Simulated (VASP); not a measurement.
```xyz
4
Lattice="3.9267 0.0000 0.0000 0.0000 3.9267 0.0000 0.0000 0.0000 3.4981" Properties=species:S:1:pos:R:3 pbc="T T T"
Pb     1.9634     0.0000     2.3934
Pb     0.0000     1.9634     1.1047
O      1.9634     1.9634     0.0000
O      0.0000     0.0000     0.0000
```

Level of theory: LDA (Ceperley-Alder, Perdew-Zunger), VASP's LDA PAW potentials (set 64) (plane waves; VASP). Run with 620 eV cut-off, 8×8×9 Γ-centred mesh, first-order Methfessel-Paxton smearing of 0.10 eV, potentials Pb_d O.

Q: The ions, cell shape and volume at an external pressure of 30.0 GPa are relaxed. What does this cell relax into?

A: 
```xyz
4
Lattice="3.9232 0.0000 0.0000 0.0000 3.9232 0.0000 0.0000 0.0000 3.4942" Properties=species:S:1:pos:R:3 pbc="T T T"
Pb     1.9616     0.0000     2.3909
Pb     0.0000     1.9616     1.1033
O      1.9616     1.9616     0.0000
O      0.0000     0.0000     0.0000
```
Space group P4/nmm (129), at a tolerance of 0.03 Å.

Q: How do energy and volume change from the first to the last step?

A: The energy (σ→0) changes by +7.3 meV/atom and the volume by -0.3 %, in 3 ionic steps.

```csv
step,E(σ→0) (eV),max force (eV/Å),pressure (GPa),volume (Å³)
1,-23.0525,0.011,29.30,53.94
2,-22.9661,0.077,31.35,53.48
3,-23.0233,0.019,29.99,53.78
```

The compound is PbO in the litharge structure. This run relaxes it under an external pressure of 30 GPa. The starting cell is already compressed to 29.3 GPa, so the small changes are a last correction, not the effect of compressing PbO from ambient pressure. The energy rises because a relaxation under pressure lowers the enthalpy, not the energy. Symmetry was kept, so distortions that lower it aren't found.
